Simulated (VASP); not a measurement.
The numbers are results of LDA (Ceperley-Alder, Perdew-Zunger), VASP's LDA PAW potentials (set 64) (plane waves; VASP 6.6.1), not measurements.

VASP input:

POSCAR:
```
BN
2.4899010
  1.0000000608   0.0000000000   0.0000000000
 -0.5000000304   0.8660255392   0.0000000000
  0.0000000000   0.0000000000   2.8231104031
B N
2 2
Cartesian
  0.5000005304   0.2886748910   2.1173328023
 -0.0000005000   0.5773506481   0.7057776008
  0.0000000000   0.0000000000   2.1173328023
  0.0000000000   0.0000000000   0.7057776008
```

**INCAR**
```
ALGO = Normal
EDIFF = 1E-7
ENCUT = 520
ISIF = 2
ISMEAR = -5
LASPH = .TRUE.
LCHARG = .TRUE.
LORBIT = 11
LREAL = .FALSE.
LWAVE = .FALSE.
NEDOS = 601
NELM = 100
PREC = Accurate
SYSTEM = BN
```

KPOINTS:
```
Automatic mesh
0
Gamma
11 11 4
0 0 0
```

POTCAR, in this order: B N (LDA.64 set). Program: vasp_std.

### Question
Predict the energy per atom (σ→0).

### Answer

| Item | Result |
|---|---|
| energy per atom (σ→0) | -9.634 eV/atom |

**OSZICAR**
```
...
DAV:   7    -0.386694400977E+02    0.39564E+00   -0.47236E-01  1472   0.558E+00    0.298E+00
DAV:   8    -0.385386787595E+02    0.13076E+00   -0.38062E-01  1352   0.463E+00    0.411E-01
DAV:   9    -0.385350116180E+02    0.36671E-02   -0.14107E-02  1328   0.103E+00    0.180E-01
DAV:  10    -0.385350619015E+02   -0.50284E-04   -0.59078E-04  1496   0.228E-01    0.337E-02
DAV:  11    -0.385350895901E+02   -0.27689E-04   -0.44522E-05  1384   0.607E-02    0.190E-02
DAV:  12    -0.385350873556E+02    0.22345E-05   -0.15116E-05  1376   0.311E-02    0.149E-03
DAV:  13    -0.385350873571E+02   -0.15277E-08   -0.69406E-07  1404   0.661E-03
   1 F= -.38535087E+02 E0= -.38535087E+02  d E =0.000000E+00
```

The structure comes from a computed database's BN entry (P6_3/mmc); how it stands against other phases isn't given here. It was relaxed first, which changed the volume by -6 %.
